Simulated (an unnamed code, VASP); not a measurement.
## Cross-check of GaN between VASP and the unnamed code

One calculation is typed for both programs; each brings its own data sets. How far apart do they land? The cell is generated by rule, not measured, and may not be a known phase. The structure shown is the end of the unnamed-code relaxation below.

Main program and level: unnamed code; plane waves, with VASP 6.6.1 beside it; PBE.

The structure was built from a prototype and need not be the compound's stable phase.

## (1) Starting point

Symmetry: Fm-3m, No. 225, cubic system. The conventional cell has a = 4.269 Å, b = 4.269 Å, c = 4.269 Å, α = 90.00°, β = 90.00°, γ = 90.00°. Nearest to N lie 6 Ga at 2.13 Å. Nearest to Ga lie 6 N at 2.13 Å. Farther neighbours and most contacts between anions are not listed. That group holds within 0.01 Å; judged at 0.001 Å it is I4/mmm (No. 139).

## (2) the unnamed code: relaxation, PBE

The unnamed code runs on its default PAW (the set named soft_2) files.

This run makes the geometry at which the two programs are then compared.

Contents of input.yaml:

```yaml
crystal:
  lattice:
    - [3.019, 0.0, 0.0]
    - [0.0, 3.019, 0.0]
    - [0.0, 0.0, 4.2703424786]
  atoms:
    - { symbol: "N", position: [0.0, 0.0, 0.0] }
    - { symbol: Ga, position: [0.5, 0.5, 0.0] }
    - { symbol: "N", position: [0.5, 0.5, 0.5] }
    - { symbol: Ga, position: [0.0, 0.0, 0.5] }
kpoints:
  mp_grid: { grid: [8, 8, 6] }
scf:
  occupations: { method: fixed }
  max_iter: 120
hamiltonian:
  xc: pbe
output: {}
relax:
  f_tol: 0.01
  max_steps: 40
  cell: { fix: [a, b, angles] }
```

Command:

```sh
> dft run input.yaml --threads 4 --pin off --max-ram 10240MiB --backend cpu --events-out ev --progress --plain --runs-dir out
```

Numbers of over 12 decimals in the logs are rounded to 6 here.

The program printed:

```text
Engine: dft, x86_64-unknown-linux-gnu
Pseudopotentials: kind: paw
Pseudopotential: N, paw, valence charge 5, recommended cutoff 420 eV (normal), N.paw
Pseudopotential: Ga, paw, valence charge 13, recommended cutoff 420 eV (normal), Ga.paw
Functional definition: PBE
  parameter kappa = 0.804
  parameter beta = 0.066725
  exchange = pbe_x(kappa = kappa, mu = beta*pi^2/3)
  correlation = pbe_c(beta = beta)
Crystal: 4 atoms, lattice volume = 38.921 Å³
Basis set: ecut = 420 eV, 727 PW (Γ), exchange–correlation on 48×48×60 points (8 copies of the dense FFT grid, shifted against one another)
Bands: 22, of which v1, the nominal top of the filled ones, is band 18 counted from 1 (17 counted from 0)
Symmetry: 32 space group operations
Space group: I4/mmm (ITA 139), of the structure as read, at distance tolerance 3.4e-5 Å
k-points: 60 of 384
Non-local potential: N, projectors of the file, l = 0: 2, l = 1: 2, l = 2: 1
Non-local potential: Ga, projectors of the file, l = 0: 2, l = 1: 2, l = 2: 3, l = 3: 1
PAW form: soft (Blöchl's): semilocal exchange-correlation on the pseudo side does not see the compensation charge
PAW one-centre angular grid: N, 110 points (default); XC on 64 Gauss nodes
PAW one-centre angular grid: Ga, 590 points (default); XC on 64 Gauss nodes
Initial density: superposition of atomic densities (neutral atoms: chi_scale 0, normalization atom), corrected by the library's trained network
Initial wavefunctions: pseudopotential atomic-orbital guess
Functional: x = pbe(κ = 0.804, μ = 0.219515), c = pbe(β = 0.066725)
SCF iter   1: F=—  HF=-8333.924766 eV  |F-HF|=—  |Δ(HF+E_count)|=         —  Δρ=2.39e-3  dr2=7.57e-4  ethr=1.77e-3  ⟨swp⟩=4.3  Hψ=4721  notcnv=0  defer=79
preconditioner: auto → none  [insulator: Δε(μ)=0.413 eV  Ē_g=16.868 eV  n_scr=14 (ndim 8)  ℏωp=35.7 eV  f_vac=0.000  ε∞_Penn≈5.5]
SCF iter   2: F=—  HF=-8333.924830 eV  |F-HF|=—  |Δ(HF+E_count)|=   6.42e-5  Δρ=1.19e-3  dr2=1.88e-4  ethr=2.10e-6  ⟨swp⟩=2.0  Hψ=2961  notcnv=0  defer=119
SCF iter   3: F=—  HF=-8333.924976 eV  |F-HF|=—  |Δ(HF+E_count)|=   1.46e-4  Δρ=6.93e-4  dr2=1.64e-4  ethr=5.23e-7  ⟨swp⟩=2.0  Hψ=2497  notcnv=0  defer=102
SCF iter   4: F=—  HF=-8333.924931 eV  |F-HF|=—  |Δ(HF+E_count)|=   4.53e-5  Δρ=4.62e-5  dr2=6.68e-7  ethr=4.54e-7  ⟨swp⟩=2.0  Hψ=1715  notcnv=0  defer=8
SCF iter   5: F=—  HF=-8333.924906 eV  |F-HF|=—  |Δ(HF+E_count)|=   2.51e-5  Δρ=1.73e-5  dr2=4.24e-8  ethr=1.86e-9  ⟨swp⟩=2.0  Hψ=2376  notcnv=0
SCF iter   6: F=-8333.924906 eV  HF=-8333.924906 eV  |F-HF|=1.33e-8  |Δ(HF+E_count)|=   3.82e-8  Δρ=5.46e-6  dr2=3.55e-9  ethr=1.18e-10  ⟨swp⟩=4.0  Hψ=4506  notcnv=0
SCF 1 converged in 6 iterations: F = -8333.924906 eV  dr2 = 3.55e-9
  greatest PAW one-centre occupation: 0.997 electrons in one spin orbital (limit 2), on the Ga atom at site 3 (counted from 0), in its partial waves of l = 2
relax step   1: F+E_penalty+E_count = -8333.92490558 eV  Δ(F+E_penalty+E_count) = +0.000e0 eV  max|allowed force component| = 3.052e-29 eV/Å  Δτ_max = 0.0000 Å  P = -0.250 GPa  Ω = 38.921 Å³  fix = [a, b, alpha, beta, gamma]  reactions: a -0.231, b -0.231 GPa  (6 SCF iters, dr2 threshold 1.00e-7 eV, accepted)
[...]
relax step   2: F+E_penalty+E_count = -8333.92496850 eV  Δ(F+E_penalty+E_count) = -6.292e-5 eV  max|allowed force component| = 5.078e-30 eV/Å  Δτ_max = 0.0000 Å  P = -0.186 GPa  Ω = 38.910 Å³  energy of the carried Pulay correction = +4.529e-5 eV  fix = [a, b, alpha, beta, gamma]  reactions: a -0.183, b -0.183 GPa  (3 SCF iters, dr2 threshold 2.08e-7 eV, accepted)
[...]
relax step   3: F+E_penalty+E_count = -8333.92507067 eV  Δ(F+E_penalty+E_count) = -1.022e-4 eV  max|allowed force component| = 4.191e-30 eV/Å  Δτ_max = 0.0000 Å  P = -0.059 GPa  Ω = 38.887 Å³  energy of the carried Pulay correction = +1.338e-4 eV  fix = [a, b, alpha, beta, gamma]  reactions: a -0.089, b -0.089 GPa  (3 SCF iters, dr2 threshold 9.11e-8 eV, accepted)
[...]
relax step   4: F+E_penalty+E_count = -8333.92494309 eV  Δ(F+E_penalty+E_count) = +1.276e-4 eV  max|allowed force component| = 2.706e-30 eV/Å  Δτ_max = 0.0000 Å  P = -0.063 GPa  Ω = 38.887 Å³  fix = [a, b, alpha, beta, gamma]  reactions: a -0.091, b -0.091 GPa  stress off target by 6.72e-3 GPa on what of the cell is left free  SCF on the basis re-selected at this cell (its energy is not comparable with the rows above)  (5 SCF iters)
basis re-selected at this cell: Δ(F+E_penalty+E_count) = +1.276e-4 eV, ΔP = -0.004 GPa vs the last step (what re-selecting the basis moved, of the pressure what is left beyond the Pulay correction that the steps carried, after the strain that the cell walked since its last selection, with what the two solves' SCF thresholds leave and, on support functions, any second-order correction that the steps lacked; it is no m [...]
SCF converged after 5 iterations
Free energy (F): -8333.924943 eV
Harris-Foulkes:  -8333.924943 eV  (|F-HF|=0.00e0)
Internal energy: -8333.924943 eV  (E = F + TS)
E sigma→0 (E₀):  -8333.924943 eV
Fermi energy:    12.663177 eV
--- Per-component energies (eV) ---
  E_band       = 77.873685
  E_kinetic    = 493.878742
  E_local      = -3383.048666  (includes V_loc(G=0)·N_el)
  E_nonlocal   = 954.028783
  E_hartree    = 1583.767453
  E_xc         = -256.279805
  E_vxc        = -267.011973  (∫ρ·V_xc dr)
  E_paw        = -4247.805096  (= ΣΔE_a)
  E_vpaw       = -887.507847  (= ΣTr[D̂ρ^β])
  E_aug_tail   = -0.000338  (compensation charges beyond the density's cutoff)
  E_ewald      = -3478.466016
  E_smearing   = -0.000000  (= −TS)
  E_closure    = -0.000000  (closes the sum)
  Σ components = -8333.924943   (vs F -8333.924943, Δ=0.00e0)
--- Forces (eV/Å), atoms counted from 1 ---
  atom   1  N      0.00000000     0.00000000     0.00000000
  atom   2  Ga     0.00000000     0.00000000     0.00000000
  atom   3  N      0.00000000    -0.00000000     0.00000000
  atom   4  Ga     0.00000000     0.00000000    -0.00000000
  max |Σ_I F_I| component: 1.36e-29 eV/Å
--- Stress (GPa, compression-positive) ---
       -0.091185       0.000000       0.000000
        0.000000      -0.091185       0.000000
        0.000000       0.000000      -0.006717
  P = ⅓ Tr σ = -0.0630 GPa (-0.630 kbar)
--- Relaxed structure (3 steps of the walk, 3 accepted, 1 SCFs on fresh bases) ---
  F+E_penalty+E_count = -8333.92494309 eV   max|allowed force component| = 2.706e-30 eV/Å   (the final SCF, on the basis selected at the relaxed cell)
  cell:  # Å, volume = 38.8866 Å³
    - [3.019, 0.0, 0.0]
    - [0.0, 3.019, 0.0]
    - [0.0, 0.0, 4.266523]
  atoms:
    - { symbol: N, position: [0, 0, 0] }
    - { symbol: Ga, position: [0.5, 0.5, 0] }
    - { symbol: N, position: [0.5, 0.5, 0.500000] }
    - { symbol: Ga, position: [0, 0, 0.500000] }
```

Run time: 0.92 s. Hardware: 4 threads of AMD EPYC 9R45 (Zen 5), shared host; peak memory 0.43 GiB.

## (3) VASP: single point, PBE

The same cell, functional and mesh now go to VASP, with its own data sets.

Lines of VASP's logs that name or quote its potential files are left out.

Contents of INCAR:

```
SYSTEM = GaN
PREC = Accurate
ENCUT = 600
EDIFF = 1E-06
NELM = 120
ISMEAR = 0
SIGMA = 0.01
LREAL = .FALSE.
ALGO = Normal
GGA = PE
NBANDS = 24
LORBIT = 11
LWAVE = .FALSE.
LCHARG = .FALSE.
ISIF = 2
LASPH = .TRUE.
GGA_COMPAT = .FALSE.
EFERMI = MIDGAP
```

Contents of POSCAR:

```
GaN
1.0
    3.0190000000      0.0000000000      0.0000000000
    0.0000000000      3.0190000000      0.0000000000
    0.0000000000      0.0000000000      4.2665232890
N Ga
2 2
Direct
    0.0000000000      0.0000000000      0.0000000000
    0.5000000000      0.5000000000      0.5000000000
    0.5000000000      0.5000000000      0.0000000000
    0.0000000000      0.0000000000      0.5000000000
```

Contents of KPOINTS:

```
Automatic mesh
0
Gamma
8 8 6
0 0 0
```

Potentials, in the order of the species: N and Ga_d (PBE family, release 64).

Command:

```sh
> mpirun -np 1 vasp_std
```

The program printed:

```text
[banner, memory and clock lines left out]
running    1 mpi-ranks, on    1 nodes
 distrk:  each k-point on    1 cores,    1 groups
 distr:  one band on    1 cores,    1 groups

 POSCAR found type information on POSCAR N Ga
 POSCAR found :  2 types and       4 ions
 LDA part: xc-table for (Slater+PW92), standard interpolation
 POSCAR, INCAR and KPOINTS ok, starting setup
 FFT: planning ... GRIDC
 FFT: planning ... GRID_SOFT
 FFT: planning ... GRID
 WAVECAR not read
 entering main loop
       N       E                     dE             d eps       ncg     rms          rms(c)
DAV:   1     0.260307775123E+03    0.26031E+03   -0.19560E+04  3200   0.316E+03
DAV:   2     0.407727657719E+01   -0.25623E+03   -0.24524E+03  3184   0.533E+02
DAV:   3    -0.250604409365E+02   -0.29138E+02   -0.28695E+02  3280   0.141E+02
DAV:   4    -0.259842963744E+02   -0.92386E+00   -0.92091E+00  3800   0.268E+01
DAV:   5    -0.259990437392E+02   -0.14747E-01   -0.14737E-01  3328   0.318E+00    0.102E+01
DAV:   6    -0.223772137240E+02    0.36218E+01   -0.10624E+01  4872   0.523E+01    0.280E+00
DAV:   7    -0.224463591008E+02   -0.69145E-01   -0.13578E+00  3072   0.921E+00    0.237E+00
DAV:   8    -0.224289230735E+02    0.17436E-01   -0.15765E-01  4336   0.578E+00    0.690E-01
DAV:   9    -0.224152175043E+02    0.13706E-01   -0.53111E-02  4736   0.425E+00    0.211E-01
DAV:  10    -0.224155993374E+02   -0.38183E-03   -0.29441E-03  3240   0.423E-01    0.382E-02
DAV:  11    -0.224156173618E+02   -0.18024E-04   -0.16244E-04  4552   0.265E-01    0.850E-03
DAV:  12    -0.224156187663E+02   -0.14045E-05   -0.19521E-05  3944   0.574E-02    0.777E-03
DAV:  13    -0.224156192507E+02   -0.48436E-06   -0.36037E-06  3288   0.240E-02
   1 F= -.22415619E+02 E0= -.22415619E+02  d E =0.000000E+00
```

Hardware: 1 MPI rank of Intel Xeon 6975P-C (Granite Rapids), shared host.

From OUTCAR (step 3):

```text
ion  position               nearest neighbor table
   1  0.000  0.000  0.000-   4 2.13   4 2.13   3 2.13   3 2.13   3 2.13   3 2.13
   2  0.500  0.500  0.500-   3 2.13   3 2.13   4 2.13   4 2.13   4 2.13   4 2.13
   3  0.500  0.500  0.000-   2 2.13   2 2.13   1 2.13   1 2.13   1 2.13   1 2.13
   4  0.000  0.000  0.500-   1 2.13   1 2.13   2 2.13   2 2.13   2 2.13   2 2.13

  LATTYP: Found a simple tetragonal cell.
 ALAT       =     3.0190000000
 C/A-ratio  =     1.4132240109

 Subroutine GETGRP returns: Found 16 space group operations
 (whereof 16 operations were pure point group operations)

The static configuration has the point symmetry D_4h.

 Found     60 irreducible k-points:

   k-points           NKPTS =     60   k-points in BZ     NKDIM =     60   number of bands    NBANDS=     24

   dimension x,y,z NGX =    24 NGY =   24 NGZ =   36
   dimension x,y,z NGXF=    48 NGYF=   48 NGZF=   72

   ENCUT  =  600.0 eV  44.10 Ry    6.64 a.u.   6.03  6.03  8.52*2*pi/ulx,y,z

   NELECT =      36.0000    total number of electrons

 k-points in reciprocal lattice and weights: Automatic mesh
   0.00000000  0.00000000  0.00000000       0.003
   0.12500000  0.00000000  0.00000000       0.010
   0.25000000  0.00000000  0.00000000       0.010
   0.37500000  0.00000000  0.00000000       0.010
   0.50000000  0.00000000  0.00000000       0.005
   0.12500000  0.12500000  0.00000000       0.010
   0.25000000  0.12500000  0.00000000       0.021
   0.37500000  0.12500000  0.00000000       0.021
   0.50000000  0.12500000  0.00000000       0.010
[...]
0.50000000  0.37500000  0.50000000       0.010
   0.50000000  0.50000000  0.50000000       0.003

 average (electrostatic) potential at core
       1 -59.9916       2 -59.9916       3 -62.0898       4 -62.0898

 E-fermi :   7.7359

 k-point     1 :       0.0000    0.0000    0.0000
  band No.  band energies     occupation
    ...
     14       4.5993      2.00000
     15       4.5993      2.00000
     16       7.0493      2.00000
     17       7.0559      2.00000
     18       7.0559      2.00000
     19       7.9361      0.00000
     20       9.4359      0.00000
     21      15.3257      0.00000
     22      19.1679      0.00000
     23      21.6487      0.00000
    ...

 k-point     2 :       0.1250    0.0000    0.0000
  band No.  band energies     occupation
    ...
     14       3.4688      2.00000
     15       4.8362      2.00000
     16       5.8951      2.00000
     17       6.8472      2.00000
     18       7.1757      2.00000
     19       8.9790      0.00000
     20      10.5010      0.00000
     21      15.7629      0.00000
     22      18.9759      0.00000
     23      19.8574      0.00000
    ...

 k-point     3 :       0.2500    0.0000    0.0000
  band No.  band energies     occupation
    ...
     14       1.9193      2.00000
     15       4.1303      2.00000
     16       5.4864      2.00000
     17       6.2124      2.00000
     18       7.4335      2.00000
     19      10.5291      0.00000
     20      12.0514      0.00000
     21      16.3362      0.00000
     22      18.0733      0.00000
     23      18.0941      0.00000
    ...

  Total        0.1026727      0.1026727      0.1236161      0.0000000     -0.0000000      0.0000000
  in kB        4.2302441      4.2302441      5.0931368      0.0000000     -0.0000000      0.0000000
  external PRESSURE =       4.5178750 kB  Pullay stress =       0.0000000 kB

  energy-cutoff  :      600.00
  volume of cell :       38.89
      direct lattice vectors                 reciprocal lattice vectors
     3.019000000  0.000000000  0.000000000     0.331235508  0.000000000  0.000000000
     0.000000000  3.019000000  0.000000000     0.000000000  0.331235508  0.000000000
     0.000000000  0.000000000  4.266523289     0.000000000  0.000000000  0.234382876

 POSITION                                       TOTAL-FORCE (eV/Angst)
 -----------------------------------------------------------------------------------
      0.00000      0.00000      0.00000        -0.000000      0.000000     -0.000000
      1.50950      1.50950      2.13326         0.000000      0.000000      0.000000
      1.50950      1.50950      0.00000        -0.000000     -0.000000     -0.000000
      0.00000      0.00000      2.13326        -0.000000      0.000000     -0.000000
 -----------------------------------------------------------------------------------
    total drift:                                0.000000     -0.000000     -0.000000

  FREE ENERGIE OF THE ION-ELECTRON SYSTEM (eV)
  ---------------------------------------------------
  free  energy   TOTEN  =       -22.4156192507 eV

  energy  without entropy=      -22.4156192507  energy(sigma->0) =      -22.41561925

 total charge
# of ion       s       p       d       tot
------------------------------------------
    1        1.241   2.460   0.000   3.701
    2        1.241   2.460   0.000   3.701
    3        0.712   0.709  10.175  11.596
    4        0.712   0.709  10.175  11.596
--------------------------------------------------
tot          3.906   6.336  20.350  30.593

[... 3 further parts left out ...]
```

The run ends at a pressure of 0.45 GPa.

## (4) Differences

Known differences besides the potentials themselves: fixed occupations in the unnamed code, narrow Gaussian smearing in VASP; the cutoff is 420 eV in the unnamed code and 600 eV in VASP; the unnamed code's pressure holds a Pulay correction, VASP's none. Total energies have different zeros and are not compared.

Both answers:

```csv
quantity,unnamed code,VASP,difference
pressure (GPa),-0.06,0.45,-0.51
gap on the k mesh (eV),0.410,0.400,+0.009
```

A gap on the mesh is an upper bound, since the band edges may lie between its points.

## (5) What came out

- difference in gap on the k mesh (single point, PBE): 0.0092 eV
- difference in pressure (single point, PBE): -0.51 GPa

The difference in pressure is -0.51 GPa (single point, PBE), within the 1 GPa picked in this series as the mark of a large difference. Such differences can come from data sets, numerical settings and the points named under the comparisons, not from the functional's error against experiment.

[Lines on the potential files, build, host, timing and source positions are cut from VASP's logs without a mark.]

[Logs are printed without paths, hosts, clocks, repeated set-up lines and the standing remarks that a program may print on its own settings, such as how far it seeks lower states.]

[Hosts, paths, dates, database ids (printed as entryN), source tags and the programs' standing remarks are cut or masked in the printed files.]

[VASP runs that did not converge can be left out without a line of their own.]
